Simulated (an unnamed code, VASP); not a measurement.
# Mg (Mg(0001) film of 5 layers): VASP beside the unnamed code, part 2 of 2

One calculation is typed for both programs; each brings its own data sets. How far apart do they land? The cell is taken from a series of runs on this material, whose earlier steps may have relaxed, scaled, displaced or heated it; both programs get it as it stands.

VASP 6.6.1 and the unnamed code.

So far: Set-up; VASP: zone-centre phonons, PBEsol with D4.

## 3. The unnamed code: zone-centre phonons, PBEsol with D4

Level of this step: the unnamed code beside VASP: Kohn-Sham DFT, plane waves, PBEsol with D4 (unnamed code).

The unnamed code runs on its default PAW (the set named soft_2) files.

The same cell, functional, mesh and smearing now go to the unnamed code, which takes its cutoff from its data sets.

Input file input.yaml:

```yaml
crystal:
  lattice:
    - [3.1392282616, 0.0, 0.0]
    - [-1.5696141308, 2.7186514229, 0.0]
    - [0.0, 0.0, 44.7290752822]
  atoms:
    - { symbol: Mg, position: [0.3333333333, 0.6666666667, 0.1251680526] }
    - { symbol: Mg, position: [0.6666666667, 0.3333333333, 0.1831799775] }
    - { symbol: Mg, position: [0.3333333333, 0.6666666667, 0.2399394562] }
    - { symbol: Mg, position: [0.6666666667, 0.3333333333, 0.2966989349] }
    - { symbol: Mg, position: [0.3333333333, 0.6666666667, 0.3547108598] }
  periodic: [true, true, false]
kpoints:
  mp_grid: { grid: [9, 9, 1] }
hamiltonian:
  xc: pbesol
  dispersion: d4
scf:
  occupations: { method: methfessel_paxton, width: 0.2 }
output:
  eigenvalues: true
phonons:
  method: dfpt
  qmesh: [3, 3, 1]
  temperatures: { t_max: 1000, t_step: 50 }
  qpath:
    path:
      - [0.0, 0.0, 0.0]
      - [0.5, 0.0, 0.0]
      - [0.33333333, 0.33333333, 0.0]
      - [0.0, 0.0, 0.0]
    npoints: 10
  electrical_resistivity:
    mesh: [12, 12, 1]
    temperatures: [20.0, 50.0, 77.0, 100.0, 150.0, 200.0, 300.0, 400.0, 600.0, 800.0]
  masses: [{ species: Mg, mass: 23.09 }]
```

Run with:

```bash
> dft run input.yaml --threads 4 --pin off --max-ram 16384MiB --backend cpu --events-out ev --progress --plain --runs-dir out
```

Numbers of over 12 decimals in the logs are rounded to 6 here.

The program printed:

```text
Warning: crystal.symmetry: narrowed to the stabiliser of the run's FFT grids — unitary ops 12 → 6. A phonons.method: dfpt run fills in the rows of the dynamical matrix that it does not solve by its symmetry operations, which is exact only for operations that map its FFT grids onto themselves: filled in by any other, the frequencies could depend on the order in which like atoms are typed, or, by more than the grids' own error, on where the crystal sits among the grids' points. Excluded: 6 operations. The run can therefore solve more perturbations, solve them on more k-points, or both, and cost more. [rest of the remark cut]
Engine: dft, aarch64-unknown-linux-gnu
Pseudopotentials: kind: paw
Pseudopotential: Mg, paw, valence charge 10, recommended cutoff 420 eV (normal), Mg.paw
Functional definition: PBEsol
  exchange = pbesol_x
  correlation = pbesol_c
Crystal: 5 atoms, lattice volume = 381.739 Å³
Basis set: ecut = 420 eV, 7409 PW (Γ), exchange–correlation on 48×48×600 points (8 copies of the dense FFT grid, shifted against one another)
Bands: 30, of which v1, the nominal top of the filled ones, is band 25 counted from 1 (24 counted from 0)
Symmetry: 12 space group operations
k-points: 12 of 81 (irreducible under 6 space group operations, time reversal used)
Non-local potential: Mg, projectors of the file, l = 0: 3, l = 1: 2, l = 2: 1
PAW form: soft (Blöchl's): semilocal exchange-correlation on the pseudo side does not see the compensation charge
PAW frozen core: Mg, regenerated for the run's functional, and the local potential with it (the file was generated under x = pbe(κ = 0.804, μ = 0.219515), c = pbe(β = 0.066725))
PAW one-centre angular grid: Mg, 110 points (default); XC on 64 Gauss nodes
Initial density: superposition of atomic densities (neutral atoms: chi_scale 0, normalization atom), corrected by the library's trained network
Initial wavefunctions: pseudopotential atomic-orbital guess
Functional: x = pbesol(κ = 0.804, μ = 0.123457), c = pbesol(β = 0.046)
SCF iter   1: F=—  HF=-9559.792648 eV  |F-HF|=—  |Δ(HF+E_count)|=         —  Δρ=1.17e-3  dr2=3.18e-2  ethr=1.77e-3  ⟨swp⟩=14.3  Hψ=2234  notcnv=0
preconditioner: auto → LDOS  [metal: Δε(μ)=0.036 eV  Ē_g=4.776 eV  σ=0.200 eV  W_gap=0.15  n_scr=26 (ndim 8)  ℏωp=6.0 eV  f_vac=0.670  D(μ)=3.81/eV (n_scr^D=18)  β→1.0]
SCF iter   2: F=—  HF=-9559.788240 eV  |F-HF|=—  |Δ(HF+E_count)|=   4.41e-3  S|Δr|=    0.00e0  Δρ=6.37e-4  dr2=2.45e-3  ethr=6.36e-5  ⟨swp⟩=3.1  Hψ=846  notcnv=0
SCF iter   3: F=—  HF=-9559.787581 eV  |F-HF|=—  |Δ(HF+E_count)|=   6.59e-4  S|Δr|=    0.00e0  Δρ=2.57e-4  dr2=4.99e-4  ethr=4.89e-6  ⟨swp⟩=2.0  Hψ=680  notcnv=0
SCF iter   4: F=—  HF=-9559.787441 eV  |F-HF|=—  |Δ(HF+E_count)|=   1.40e-4  S|Δr|=    0.00e0  Δρ=3.63e-5  dr2=3.53e-5  ethr=9.98e-7  ⟨swp⟩=3.2  Hψ=855  notcnv=0
SCF iter   5: F=—  HF=-9559.787441 eV  |F-HF|=—  |Δ(HF+E_count)|=   1.54e-7  S|Δr|=    0.00e0  Δρ=9.35e-6  dr2=9.35e-7  ethr=7.05e-8  ⟨swp⟩=2.0  Hψ=412  notcnv=0
SCF iter   6: F=—  HF=-9559.787392 eV  |F-HF|=—  |Δ(HF+E_count)|=   4.92e-5  S|Δr|=    0.00e0  Δρ=2.19e-6  dr2=5.44e-8  ethr=1.87e-9  ⟨swp⟩=2.8  Hψ=457  notcnv=0
[...]
E_ewald      = 89032.026618
  E_disp       = -0.237793  (pairwise vdW)
  E_core_change = 0.294311  (= ΣΔE_core)
  E_smearing   = -0.014169  (= −TS)
  E_closure    = -0.000000  (closes the sum)
  Σ components = -9559.787392   (vs F -9559.787392, Δ=0.00e0)
--- Band table (eV; the first three rows and the last of 12) ---
  k-point 0: bands = [... 21 lower, -10.0884, -9.1877, -7.9686, -6.3901, -4.9605, -2.9868, -1.3992 (-1.3992°), -0.3733, ... 1 higher]
  k-point 1: bands = [... 21 lower, -9.8377, -8.9390, -7.7222, -6.1453, -4.7276, -2.7521, -1.1638 (-1.1638°), -0.1306, ... 1 higher]
  k-point 2: bands = [... 21 lower, -9.0902, -8.1976, -6.9884, -5.4185, -4.0285, -2.0698, -0.4925 (-0.4925°), 0.5687, ... 1 higher]
  k-point 11: bands = [... 21 lower, -4.1232, -4.0830, -3.7484, -3.6900, -3.4864, -3.1946, -2.8740, -1.7758, ... 1 higher]
  ° read free of the cell's end (the report's vacuum.weakly_bound_levels)
--- Phonons (Γ-DFPT): 10 representative perturbations + reference (Σ response iterations 46) ---
  ASR residual: 6.521e-5 → 0.000e0 eV/Å²; symmetrization residual: 3.609e-7 eV/Å²
  The last average, over the group as it would stand without the narrowing to the FFT grids, took up to 9.844e-8 eV/Å² of the zone centre's force constants
  pairwise dispersion correction: d4 (s6 = 1.0, s8 = 1.71885698, s9 = 1.0, a1 = 0.47901421, a2_bohr = 5.96771589), with the weights of each atom's references fixed at the reference crystal's, and the forces and stress that the weights' published response gives there kept as a pressure on the atom's counted neighbours (hamiltonian.dispersion)
  ASR residual per site (eV/Å²): 2.76e-5 4.75e-5 6.52e-5 4.95e-5 2.88e-5
  Γ frequencies (cm⁻¹): 0.00 0.00 0.00 44.88 44.88 81.59 81.59 95.57 108.80 108.80 127.58 127.58 145.14 205.25 259.10
--- Phonons (arbitrary-q DFPT): 3 irreducible q on the 3×3×1 mesh ---
  q = [0.0000, 0.0000, 0.0000] (star 1, of the zone-centre solve; hermiticity 2.34e-7, symmetrization 9.70e-12, taken by the last average 3.20e-8): -0.00 -0.00 0.00 44.88 44.88 81.59 81.59 95.57 108.80 108.80 127.58 127.58 145.14 205.25 259.10
  q = [0.0000, 0.3333, 0.0000] (star 6, 15 solved perturbations on 45 of 81 k-point pairs; hermiticity 4.09e-8, symmetrization 7.83e-11, taken by the last average 2.26e-8): 106.98 111.74 118.61 131.52 147.16 147.87 165.46 174.03 180.88 205.78 209.35 223.92 225.16 244.21 245.58
  q = [0.3333, 0.3333, 0.0000] (star 2, 10 solved perturbations in 320 linear systems a pass and spin channel, the states on 45 of 81 k-point pairs; hermiticity 4.61e-8, symmetrization 9.94e-9, taken by the last average 2.49e-8): 127.71 128.25 150.01 162.17 167.05 196.62 207.13 207.94 208.71 213.49 224.79 229.23 233.80 241.76 242.18
  sum rule: each row above includes the acoustic sum rule's correction from the zone centre's row sums; it moved no ω² by more than (0.88 cm⁻¹)²
  mesh force constants: q→R imaginary residual 0.00e0; ASR residual 6.521e-5 → 0.000e0 eV/Å²; symmetrization residual 3.109e-15 eV/Å²
  interpolated dispersion: 31 rows × 15 modes
  density of states and harmonic sums: on the 24×24×1 q-mesh, interpolated from the force constants of a 3×3×1 supercell (no non-analytic term)
  largest difference from the sums on the solved wave vectors: F 6.37e-2 eV, S 9.20e-5 and C_V 2.83e-5 eV/K
  zero-point energy: 0.160718 eV/cell   skipped modes (ω ≤ 0): 3   left out of the sums: 3.47e-4 of the cell's modes: C_V's classical limit lies that fraction below 3 k_B per atom; for a crystal, a wire or a layer, F and S can be off by more, and a phonons.interpolated_qmesh denser along its periods is the remedy for the sampling
--- Electrical resistivity: potentials and phonons of a 3×3×1 supercell ---
  scattering by harmonic phonons alone, with no dipole-dipole term; scattering by other electrons, impurities, surfaces and spin disorder is left out, and so is spin–orbit coupling
  the resistivity is that of a variational response, whose dependence on the energy is improved iteratively
  tensors lie in the sheet's plane, the Hall coefficient along its normal; that, the resistivity and the plasma energy are of the whole cell, vacuum included; the cell is 44.729 Å high
  at the Fermi level of each mesh (of a tensor half of its trace):
           mesh   spin    states/(eV spin)  plasma energy (eV)         λ      λ_tr    ħω_log (meV)
        12×12×1                     1.0393              3.8466    0.2652    0.1984          18.356
          6×6×1                     0.7819              3.9221    0.1816    0.1389          20.420
          3×3×1                    73.2058              3.0916   58.6529   16.9538          23.305
  resistivity on the deck's mesh, µΩ·cm:
     T (K)       trace/2  mesh converged            xx            yy            zz    lowest order   relaxation time
     20.00     2.0850e-2              no     2.0850e-2     2.0850e-2      0.0000e0       3.8177e-2         3.0094e-2
     50.00     5.9233e-1              no     5.9233e-1     5.9233e-1      0.0000e0       7.4964e-1         7.2759e-1
     77.00      1.9661e0              no      1.9661e0      1.9661e0      0.0000e0        2.2799e0          2.4079e0
    100.00      3.4834e0              no      3.4834e0      3.4834e0      0.0000e0        3.8644e0          4.2862e0
    150.00      6.9395e0              no      6.9395e0      6.9395e0      0.0000e0        7.3795e0          8.5921e0
    200.00      1.0322e1              no      1.0322e1      1.0322e1      0.0000e0        1.0741e1          1.2795e1
    300.00      1.6639e1              no      1.6639e1      1.6639e1      0.0000e0        1.7112e1          2.0664e1
    400.00      2.2698e1              no      2.2697e1      2.2698e1      0.0000e0        2.3278e1          2.8207e1
    600.00      3.4463e1              no      3.4463e1      3.4463e1      0.0000e0        3.5252e1          4.2854e1
    800.00      4.5782e1              no      4.5782e1      4.5782e1      0.0000e0        4.6812e1          5.7004e1
  sheet resistance at 20 K: 0.04661 Ω
  mean free path at 20 K (of a tensor half of its trace): 20621 nm by what each carries, 14152 by the Fermi surface alone
  sheet resistance at 50 K: 1.324 Ω
  mean free path at 50 K (of a tensor half of its trace): 626 nm by what each carries, 498 by the Fermi surface alone
  sheet resistance at 77 K: 4.396 Ω
  mean free path at 77 K (of a tensor half of its trace): 179 nm by what each carries, 150 by the Fermi surface alone
  sheet resistance at 100 K: 7.788 Ω
  mean free path at 100 K (of a tensor half of its trace): 98.7 nm by what each carries, 84.7 by the Fermi surface alone
  Hall coefficient in a weak field at 100 K (along the normal): -1.107e-10 m³/C (as a tensor it moves by 45.4 % between the two finest meshes); by each state's relaxation time: -1.854e-10 m³/C; by a constant relaxation time: (none: it, or that of a finer mesh, parts from a neighbouring mesh's by over half of the finer one's)
  sheet resistance at 150 K: 15.51 Ω
  mean free path at 150 K (of a tensor half of its trace): 48.6 nm by what each carries, 42.5 by the Fermi surface alone
  sheet resistance at 200 K: 23.08 Ω
  mean free path at 200 K (of a tensor half of its trace): 32.4 nm by what each carries, 28.6 by the Fermi surface alone
  sheet resistance at 300 K: 37.20 Ω
  mean free path at 300 K (of a tensor half of its trace): 20.0 nm by what each carries, 17.7 by the Fermi surface alone
  sheet resistance at 400 K: 50.74 Ω
  mean free path at 400 K (of a tensor half of its trace): 14.7 nm by what each carries, 13.0 by the Fermi surface alone
  sheet resistance at 600 K: 77.05 Ω
  mean free path at 600 K (of a tensor half of its trace): 9.70 nm by what each carries, 8.56 by the Fermi surface alone
  sheet resistance at 800 K: 102.4 Ω
  mean free path at 800 K (of a tensor half of its trace): 7.33 nm by what each carries, 6.45 by the Fermi surface alone
  the resistivity times a path that all electrons share, by the Fermi surface of the deck's mesh alone (half of the trace): 2.951e-15 Ω·m²
  not converged in the mesh (λ; λ_tr; the resistivity at 20 K by 62.24 %; the resistivity at 50 K by 39.59 %; the resistivity at 77 K by 28.86 %; the resistivity at 100 K by 25.73 %; the resistivity at 150 K by 25.39 %; the resistivity at 200 K by 25.87 %; the resistivity at 300 K by 26.73 %; the resistivity at 400 K by 27.68 %; the resistivity at 600 K by 26.80 %; the resistivity at 800 K by 23.44 %): between neighb [...]
  vibrations of 9 cells: unjudged by the run; compare a larger repeat
  the changes of the potential over all sites missed a rigid shift's by 0.46 % (the site terms' by 0.07 %)
```

The job ended after 11 min (4 threads of Arm Neoverse V1, shared host; peak memory 5.9 GiB).

In the SCF lines HF is the Harris–Foulkes energy and dr2 the Hartree energy of the density residual, in eV; the loop may stop once dr2 is under the threshold and the program's other checks hold. Hψ counts applications of the Hamiltonian.

## 4. Differences

Known differences besides the potentials themselves: the unnamed code cuts the interaction across the vacuum, VASP repeats the sheet without a dipole correction; VASP's run holds the zone centre alone; the data sets hold 50 valence electrons in the unnamed code (on its default PAW (the set named soft_2) files) and 10 in VASP; the cutoff is 420 eV in the unnamed code and 600 eV in VASP; the unnamed code makes its cores anew for this functional, VASP keeps those of its PBE data sets; the unnamed code takes the dispersion share of the force constants at frozen C6 weights, VASP differentiates the full forces; VASP uses finite displacements, the unnamed code perturbation theory. Total energies have different zeros and are not compared.

The two programs side by side:

| quantity | unnamed code | VASP | difference |
| --- | --- | --- | --- |
| optical mode 1 to 2 (cm⁻¹) | 44.9 | 44.1 | +0.8 |
| optical mode 3 to 4 (cm⁻¹) | 81.6 | 79.9 | +2.10 % |
| optical mode 5 (cm⁻¹) | 95.6 | 93.4 | +2.36 % |
| optical mode 6 to 7 (cm⁻¹) | 108.8 | 106.5 | +2.19 % |
| optical mode 8 to 9 (cm⁻¹) | 127.6 | 124.8 | +2.22 % |
| optical mode 10 (cm⁻¹) | 145.1 | 142.0 | +2.21 % |
| optical mode 11 (cm⁻¹) | 205.2 | 200.5 | +2.37 % |
| optical mode 12 (cm⁻¹) | 259.1 | 253.1 | +2.36 % |

Modes are paired by rising frequency, not by their patterns, so a pair may set unlike modes beside each other; they are those without the splitting of longitudinal modes. Where the cell holds vacuum, a pressure given here is an average over it and none of the material.

## 5. Results

```json
{
 "r.m.s. difference of the optical zone-centre modes, each program's sorted by frequency (zone-centre phonons, PBEsol with D4)": "3.0 cm⁻¹",
 "difference in optical mode 11 (zone-centre phonons, PBEsol with D4)": "+2.4 %"
}
```

In words: The r.m.s. difference of the optical zone-centre modes, each program's sorted by frequency is 3.0 cm⁻¹ (zone-centre phonons, PBEsol with D4). The data sets hold unlike numbers of valence electrons (50 in the unnamed code and 10 in VASP), so part of the differences may come from the potentials. Among the rows given in per cent, the largest difference of the zone-centre phonons, PBEsol with D4 pair is in optical mode 11, +2.4 %. Such differences can come from data sets, numerical settings and the points named under the comparisons, not from the functional's error against experiment.

[Lines on the potential files, build, host, timing and source positions are cut from VASP's logs without a mark.]

[Logs are printed without paths, hosts, clocks, repeated set-up lines and the standing remarks that a program may print on its own settings, such as how far it seeks lower states.]

[Hosts, paths, dates, database ids (printed as entryN), source tags and the programs' standing remarks are cut or masked in the printed files.]

[VASP runs that did not converge can be left out without a line of their own.]
